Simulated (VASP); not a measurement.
HfRu (a cell with a defect), 4 atoms in the cell. The cell holds a defect, 4 atoms: a = 6.614 Å, b = 3.226 Å, c = 3.159 Å, α = 91.61°, β = 89.16°, γ = 91.41°. The cell was built by a generator and needn't be a form met in nature.

* Program: VASP 6.6.1
* Task: single point
* Functional: PBE
* Potentials or basis: VASP PAW PBE potentials, release 64 (Hf_pv, Ru_pv)
* Cutoff: 520 eV
* k mesh: 3 × 6 × 6
* Occupations: fermi-dirac, width 0.1016 eV
* Spin: collinear spin, zero start
* Starting moments: [0.0, 0.0, 0.0, 0.0] μB
* Dipole correction: no
* Further INCAR settings: ALGO = Fast; EDIFF = 1e-06; NBANDS = 36

Potentials or basis: VASP PAW PBE potentials, release 64 (Hf_pv, Ru_pv).

Launch:

```bash
$ cat potpaw_PBE.64/Hf_pv/POTCAR potpaw_PBE.64/Ru_pv/POTCAR > POTCAR
$ mpirun -np 1 vasp_std > vasp.out
```

Hardware: 1 thread of AMD EPYC 7R13 Processor (Zen 3), on a shared host.

How long does it take, and how much memory?

Run time: 4.1 min on 1 thread of AMD EPYC 7R13 Processor (Zen 3), with other jobs on the host, peak memory 0.29 GiB. Counts: scf iterations 18, k points 56.
